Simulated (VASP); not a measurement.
Calculation: PBE GGA, VASP's PBE PAW potentials (set 64) (plane waves; VASP).

VASP ran on this input.

### INCAR
```
! general
SYSTEM  = Bi2Te3 bilayer
PREC    = Normal
ENCUT   = 400   ! plane-wave cut-off (eV)
LREAL   = .False.   ! projection in real space or not
LASPH   = .True.   ! aspherical one-centre terms

! electronic loop
EDIFF   = 1E-5   ! SCF stop (eV)
NELM    = 100   ! most electronic steps
NELMIN  = 4
ALGO    = Normal   ! blocked Davidson
LMAXMIX = 4   ! l cut-off of mixed one-centre charges

! smearing
ISMEAR  = 0   ! Gaussian
SIGMA   = 0.05

! functional
GGA     = PE

! ions
IBRION  = 2
NSW     = 50   ! most ionic steps
ISIF    = 4   ! ions and shape, fixed volume
EDIFFG  = -0.03

! output
LWAVE   = .True.
LCHARG  = .False.
```

### POSCAR
```
Bi2Te3 bilayer
1
    4.4372024528    -0.0000000000     0.0000000000
   -2.2186012263     3.8427297671     0.0000000000
    0.0000000000     0.0000000000    35.6034887884
Bi Te
4 6
Direct
  0.3333330000   0.6666670000   0.2887930000
  0.0000000000   0.0000000000   0.5905170000
  0.0000000000   0.0000000000   0.4094830000
  0.6666670000   0.3333330000   0.7112070000
  0.0000000000   0.0000000000   0.2375000000
  0.6666670000   0.3333330000   0.3491380000
  0.3333330000   0.6666670000   0.4607760000
  0.6666670000   0.3333330000   0.5392240000
  0.3333330000   0.6666670000   0.6508620000
  0.0000000000   0.0000000000   0.7625000000
```

KPOINTS:
```
Automatic mesh
0
Gamma
12 12 1
0 0 0
```

POTCAR, in this order: Bi_d Te (PBE.64 set). Program: vasp_std.

Q: What will the output report for the number of irreducible k-points (NKPTS), largest plane-wave count, number of space-group operations, FFT grid (NGX, NGY, NGZ)?

A: 
| Quantity | Value |
|---|---|
| number of irreducible k-points (NKPTS) | 19 |
| largest plane-wave count | 11061 |
| number of space-group operations | 12 |
| FFT grid (NGX, NGY, NGZ) | 24 × 24 × 180 |

The cell is a sheet with vacuum, built from Bi2Te3 (tetradymite).
